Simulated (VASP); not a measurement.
Method: LDA (Ceperley-Alder, Perdew-Zunger), VASP's LDA PAW potentials (set 64) (plane waves; VASP).

Input for VASP

INCAR:
```
ALGO = Normal
EDIFF = 1E-6
EDIFFG = -0.02
ENCUT = 500
IBRION = 2
ISIF = 3
ISMEAR = 1
LASPH = .TRUE.
LCHARG = .FALSE.
LMAXMIX = 6
LREAL = .FALSE.
LWAVE = .FALSE.
NELM = 100
NSW = 40
PREC = Accurate
PSTRESS = 200
SIGMA = 0.1
SYSTEM = HgS
```

### POSCAR
```
HgS
1.0
  0.0000000000   2.7372638443   2.7372638443
  2.7372638443   0.0000000000   2.7372638443
  2.7372638443   2.7372638443   0.0000000000
Hg S
1 1
Direct
  1.0000000000   0.0000000000   0.0000000000
  0.2500000000   0.2500000000   0.2500000000
```

### KPOINTS
```
Automatic mesh
0
gamma
12 12 12
0 0 0
```

POTCAR, in this order: Hg S (LDA.64 set). Program: vasp_std.

Unless said otherwise, spin-orbit coupling is left out, though it shifts the bands of the heavy elements here.

Q: Estimate the energy per atom (σ→0), band gap (on the k-mesh).

A: 
- energy per atom (σ→0) = -2.767 eV/atom
- band gap (on the k-mesh) = none (metal, semimetal or under 0.01 eV)

**OSZICAR**
```
...
DAV:   7    -0.554060546224E+01    0.26200E-01   -0.25724E-01  1957   0.458E+00    0.364E+00
DAV:   8    -0.553434376537E+01    0.62617E-02   -0.38575E-02  2012   0.302E+00    0.379E-01
DAV:   9    -0.553399830700E+01    0.34546E-03   -0.35226E-03  2152   0.955E-01    0.873E-02
DAV:  10    -0.553399601022E+01    0.22968E-05   -0.12900E-04  2140   0.142E-01    0.433E-02
DAV:  11    -0.553399734751E+01   -0.13373E-05   -0.24773E-05  2052   0.678E-02    0.117E-02
DAV:  12    -0.553399604014E+01    0.13074E-05   -0.60622E-06  1997   0.399E-02    0.507E-03
DAV:  13    -0.553399612522E+01   -0.85078E-07   -0.65212E-07   986   0.640E-03
   1 F= -.41364915E+00 E0= -.41369134E+00  d E =-.413649E+00
```

The compound is HgS in the zinc blende structure, metacinnabar; cinnabar is the stable form at ambient conditions. It was relaxed first under an external pressure of 20 GPa. F and E0 in the last line of the OSZICAR include the pressure–volume term, which the energy per atom above leaves out.
